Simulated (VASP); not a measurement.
Consider the following.

```xyz
2
Lattice="1.4966 -2.5921 0.0000 1.4966 2.5921 0.0000 0.0000 0.0000 5.8510" Properties=species:S:1:pos:R:3 pbc="T T T"
Cd     1.4966     0.8640     1.4628
Cd     1.4966    -0.8640     4.3883
```

Level of theory: PBE GGA, VASP's PBE PAW potentials (set 64) (plane waves; VASP). Numerical set-up: 480 eV cut-off, 18×18×8 Γ-centred mesh, first-order Methfessel-Paxton smearing of 0.10 eV, potentials Cd.

Each row applies one change to this cell, which was relaxed at other settings and keeps the small stress of the first row; at a fixed cut-off the stress holds a Pulay part, so it need not integrate to ΔE exactly. Stress is in GPa, positive when the cell is compressed.

```tsv
change	ΔE (meV/atom)	σxx	σyy	σzz	largest shear component, with its sign (GPa)	largest force (eV/Å)
none	0.0	1.09	1.09	0.30	0.00	0.000
biaxial strain of +0.5 % in the xy plane	-1.1	0.34	0.34	0.09	0.00	0.000
biaxial strain of -0.5 % in the xy plane	…	…	…	…	…	…
biaxial strain of +1.0 % in the xy plane	-1.2	-0.27	-0.27	-0.19	0.00	0.000
biaxial strain of -1.0 % in the xy plane	5.6	2.86	2.86	0.71	0.00	0.000
biaxial strain of +1.5 % in the xy plane	-0.5	-0.73	-0.73	-0.55	0.00	0.000
biaxial strain of -1.5 % in the xy plane	10.4	3.86	3.86	0.91	0.00	0.000
biaxial strain of +2.0 % in the xy plane	0.7	-1.14	-1.14	-0.88	0.00	0.000
biaxial strain of -2.0 % in the xy plane	16.6	4.95	4.95	1.11	0.00	0.000
biaxial strain of +2.5 % in the xy plane	…	…	…	…	…	…
biaxial strain of -2.5 % in the xy plane	24.3	6.12	6.12	1.30	0.00	0.000
biaxial strain of +3.0 % in the xy plane	4.9	-1.89	-1.89	-1.52	0.00	0.000
biaxial strain of -3.0 % in the xy plane	33.7	7.36	7.36	1.51	0.00	0.000
```

Task: Fill in the missing entries.

Result: 
- biaxial strain of -0.5 % in the xy plane, ΔE (meV/atom): 2.2
- biaxial strain of -0.5 % in the xy plane, σxx: 1.94
- biaxial strain of -0.5 % in the xy plane, σyy: 1.94
- biaxial strain of -0.5 % in the xy plane, σzz: 0.50
- biaxial strain of -0.5 % in the xy plane, largest shear component, with its sign (GPa): 0.00
- biaxial strain of -0.5 % in the xy plane, largest force (eV/Å): 0.000
- biaxial strain of +2.5 % in the xy plane, ΔE (meV/atom): 2.6
- biaxial strain of +2.5 % in the xy plane, σxx: -1.53
- biaxial strain of +2.5 % in the xy plane, σyy: -1.53
- biaxial strain of +2.5 % in the xy plane, σzz: -1.20
- biaxial strain of +2.5 % in the xy plane, largest shear component, with its sign (GPa): 0.00
- biaxial strain of +2.5 % in the xy plane, largest force (eV/Å): 0.000

Failed runs are left out, and for metals the shear rows, which the mesh's noise covers.

The compound is Cd in the hcp structure.
